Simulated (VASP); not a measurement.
Input:

```
CELL_PARAMETERS angstrom
      5.22439     0.00000     0.00000
      0.00000     5.22439     0.00000
      0.00000     0.00000     5.22439
ATOMIC_POSITIONS crystal
  K  0.00000 0.50000 0.50000
  K  0.50000 0.00000 0.50000
  K  0.50000 0.50000 0.00000
  Au 0.00000 0.00000 0.00000
  O  0.50000 0.50000 0.50000
```

All values below come from r2SCAN meta-GGA with spin-orbit coupling, VASP's PBE PAW potentials (set 64) (plane waves; VASP). Run with 520 eV cut-off, 4×4×4 Γ-centred mesh, Gaussian smearing of 0.050 eV, potentials K_sv Au O.

Problem. Give the energies of bands 37 to 50 at the high-symmetry points, in eV from the valence-band maximum.

Solution. 
```json
[
 {"band": "37", "Γ": "-2.78", "X": "-2.66", "M": "-2.55", "R": "-2.60"},
 {"band": "38", "Γ": "-2.78", "X": "-2.66", "M": "-2.55", "R": "-2.60"},
 {"band": "39", "Γ": "-0.03", "X": "-0.60", "M": "-0.88", "R": "-0.88"},
 {"band": "40", "Γ": "-0.03", "X": "-0.60", "M": "-0.88", "R": "-0.88"},
 {"band": "41", "Γ": "0.00", "X": "-0.07", "M": "-0.87", "R": "-0.87"},
 {"band": "42", "Γ": "0.00", "X": "-0.07", "M": "-0.87", "R": "-0.87"},
 {"band": "43", "Γ": "0.00", "X": "-0.06", "M": "-0.16", "R": "-0.87"},
 {"band": "44", "Γ": "0.00", "X": "-0.06", "M": "-0.16", "R": "-0.87"},
 {"band": "45", "Γ": "3.31", "X": "0.66", "M": "1.39", "R": "1.84"},
 {"band": "46", "Γ": "3.31", "X": "0.66", "M": "1.39", "R": "1.84"},
 {"band": "47", "Γ": "4.18", "X": "2.96", "M": "1.73", "R": "2.42"},
 {"band": "48", "Γ": "4.18", "X": "2.96", "M": "1.73", "R": "2.42"},
 {"band": "49", "Γ": "4.18", "X": "3.42", "M": "3.09", "R": "2.42"},
 {"band": "50", "Γ": "4.18", "X": "3.42", "M": "3.09", "R": "2.42"}
]
```

The gap is indirect, 0.66 eV, from the valence maximum at Γ to the conduction minimum at X.

The structure comes from a computed database's K3AuO entry (Pm-3m); how it stands against other phases isn't given here. The cell was not relaxed at this level.
